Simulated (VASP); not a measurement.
All values below come from PBE GGA, VASP's PBE PAW potentials (set 64) (plane waves; VASP).

Input for VASP

**INCAR**
```
# general
SYSTEM =Al3Sc
PREC   =Accurate
ENCUT  =480
LREAL  =.FALSE.
LASPH  =.TRUE.

# electronic loop
EDIFF  =1E-6
NELM   =100
ALGO   =Normal
LMAXMIX=4

# smearing
ISMEAR =1
SIGMA  =0.1

# functional
GGA    =PE

# ions
IBRION =2
NSW    =60
ISIF   =3
EDIFFG =-0.02

# output
LWAVE  =.FALSE.
LCHARG =.FALSE.
```

File KPOINTS:
```
Automatic mesh
0
Gamma
7 7 7
0 0 0
```

POSCAR:
```
Al3Sc
1
    4.1000000000     0.0000000000     0.0000000000
    0.0000000000     4.1000000000     0.0000000000
    0.0000000000     0.0000000000     4.1000000000
Sc Al
1 3
Direct
  0.0000000000   0.0000000000   0.0000000000
  0.0000000000   0.5000000000   0.5000000000
  0.5000000000   0.0000000000   0.5000000000
  0.5000000000   0.5000000000   0.0000000000
```

POTCAR, in this order: Sc_sv Al (PBE.64 set). Program: vasp_std.

The resulting files:

**OSZICAR**
```
       N       E                     dE             d eps       ncg     rms          rms(c)
DAV:   1     0.107565256838E+03    0.10757E+03   -0.80648E+03   560   0.121E+03
DAV:   2    -0.132618405006E+02   -0.12083E+03   -0.11910E+03   572   0.363E+02
DAV:   3    -0.201916615144E+02   -0.69298E+01   -0.67321E+01   874   0.697E+01
DAV:   4    -0.203110373188E+02   -0.11938E+00   -0.11794E+00   768   0.989E+00
DAV:   5    -0.203158041636E+02   -0.47668E-02   -0.47611E-02   830   0.197E+00    0.877E+00
DAV:   6    -0.193686832748E+02    0.94712E+00   -0.48883E+00   928   0.256E+01    0.309E+00
DAV:   7    -0.193208164204E+02    0.47867E-01   -0.93351E-02   680   0.276E+00    0.180E+00
DAV:   8    -0.192974178777E+02    0.23399E-01   -0.37589E-02   878   0.179E+00    0.233E-01
DAV:   9    -0.192971044371E+02    0.31344E-03   -0.27466E-03   710   0.546E-01    0.981E-02
DAV:  10    -0.192970579174E+02    0.46520E-04   -0.16127E-04   906   0.135E-01    0.650E-02
DAV:  11    -0.192970561913E+02    0.17261E-05   -0.31930E-05   818   0.406E-02    0.405E-02
DAV:  12    -0.192970507380E+02    0.54533E-05   -0.34891E-05   936   0.678E-02    0.486E-03
DAV:  13    -0.192970506134E+02    0.12465E-06   -0.17729E-06   504   0.163E-02
   1 F= -.19297051E+02 E0= -.19296571E+02  d E =-.192971E+02
       N       E                     dE             d eps       ncg     rms          rms(c)
DAV:   1    -0.193006619927E+02   -0.36113E-02   -0.91563E-02   686   0.471E+00    0.458E-01
DAV:   2    -0.192976487882E+02    0.30132E-02   -0.23312E-02   870   0.202E+00    0.896E-02
DAV:   3    -0.192973658153E+02    0.28297E-03   -0.10862E-03   892   0.279E-01    0.568E-02
DAV:   4    -0.192972885244E+02    0.77291E-04   -0.20537E-04   732   0.158E-01    0.217E-02
DAV:   5    -0.192972843787E+02    0.41457E-05   -0.11729E-05   738   0.362E-02    0.452E-03
DAV:   6    -0.192972837985E+02    0.58027E-06   -0.14566E-06   436   0.119E-02
   2 F= -.19297284E+02 E0= -.19296806E+02  d E =-.233185E-03
```

File OUTCAR:
```
------------------------ aborting loop because EDIFF is reached ----------------------------------------
  FORCE on cell =-STRESS in cart. coord.  units (eV):
  Direction    XX          YY          ZZ          XY          YZ          ZX
  --------------------------------------------------------------------------------------
  Total       -0.0495936     -0.0495936     -0.0495936      0.0000000     -0.0000000      0.0000000
  in kB       -1.1470100     -1.1470100     -1.1470100      0.0000000     -0.0000000      0.0000000
  external PRESSURE =      -1.1470100 kB  Pullay stress =       0.0000000 kB
  volume of cell :       69.27
      direct lattice vectors                 reciprocal lattice vectors
     4.106983580  0.000000000 -0.000000000     0.243487703  0.000000000 -0.000000000
    -0.000000000  4.106983580  0.000000000    -0.000000000  0.243487703  0.000000000
     0.000000000 -0.000000000  4.106983580     0.000000000 -0.000000000  0.243487703
 POSITION                                       TOTAL-FORCE (eV/Angst)
 -----------------------------------------------------------------------------------
      0.00000      0.00000      0.00000        -0.000000      0.000000      0.000000
     -0.00000      2.05349      2.05349         0.000000     -0.000000      0.000000
      2.05349      0.00000      2.05349        -0.000000     -0.000000      0.000000
      2.05349      2.05349      0.00000        -0.000000     -0.000000      0.000000
 -----------------------------------------------------------------------------------
    total drift:                               -0.000000     -0.000000      0.000000
  FREE ENERGIE OF THE ION-ELECTRON SYSTEM (eV)
  ---------------------------------------------------
  free  energy   TOTEN  =       -19.2972837985 eV

  energy  without entropy=      -19.2958494864  energy(sigma->0) =      -19.29680569

 reached required accuracy - stopping structural energy minimisation
```
(Selected blocks of OUTCAR.)

### CONTCAR
```
Al3Sc
   1.00000000000000
     4.1069835802858181    0.0000000000000000   -0.0000000000000000
    -0.0000000000000000    4.1069835802858181    0.0000000000000000
     0.0000000000000000   -0.0000000000000000    4.1069835802858181
  Sc              Al
     1     3
Direct
     0.0000000000000000    0.0000000000000000    0.0000000000000000
     0.0000000000000000    0.5000000000000000    0.5000000000000000
     0.5000000000000000    0.0000000000000000    0.5000000000000000
     0.5000000000000000    0.5000000000000000    0.0000000000000000
```

The compound is Al3Sc in the L1_2 structure. This run relaxes it. Symmetry was kept, so distortions that lower it aren't found. The start is an ideal L1_2 cell with a guessed lattice constant of 4.1 Å.
